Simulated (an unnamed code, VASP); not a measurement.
## Ca3InSn in VASP and in the unnamed code

```
CELL_PARAMETERS angstrom
5.86871 0.00000 0.00000
0.00000 5.86871 0.00000
0.00000 0.00000 5.86871
ATOMIC_POSITIONS crystal
Ca 0.50000 0.50000 0.00000
Ca 0.00000 0.50000 0.50000
Ca 0.50000 0.00000 0.50000
In 0.50000 0.50000 0.50000
Sn 0.00000 0.00000 0.00000
```

Alike in both runs: functional PBE; k mesh 7 × 7 × 7; no spin polarisation.

The unnamed code relaxed the structure, and its values are those at the end. VASP's run is a single point on that final structure, the one shown.

|  | VASP | unnamed code |
| --- | --- | --- |
| version | VASP 6.6.1 | unnamed code |
| potentials or method | VASP PAW PBE potentials, release 64 (Ca_sv, In_d, Sn_d) | PAW plane waves |
| plane-wave cutoff (eV) | 520 | 420 |
| occupations | fermi-dirac, width 0.1 eV | fermi-dirac |
| valence electrons in the cell | 57 | 57 |

```csv
,VASP,unnamed code,unnamed code less VASP
pressure (GPa),0.1,0.0,-0.02
```

Run times:

|  | VASP | unnamed code |
| --- | --- | --- |
| wall time | not given | 43 s |
| run on | 1 core | 2 threads |
| processor | Intel Xeon Platinum 8559C (Emerald Rapids) | Arm Neoverse V2 |
| launch command | `mpirun -np 1 vasp_std > vasp.out` | `dft run input.yaml --threads 2 --pin off --max-ram 3584MiB --backend cpu --events-out ev --progress --plain --runs-dir out` |

Each run was timed once on a shared host, so it is rough. The unnamed code's time covers its whole relaxation, of 8 steps. The unnamed code was a development build. These times show the scale of the cost.
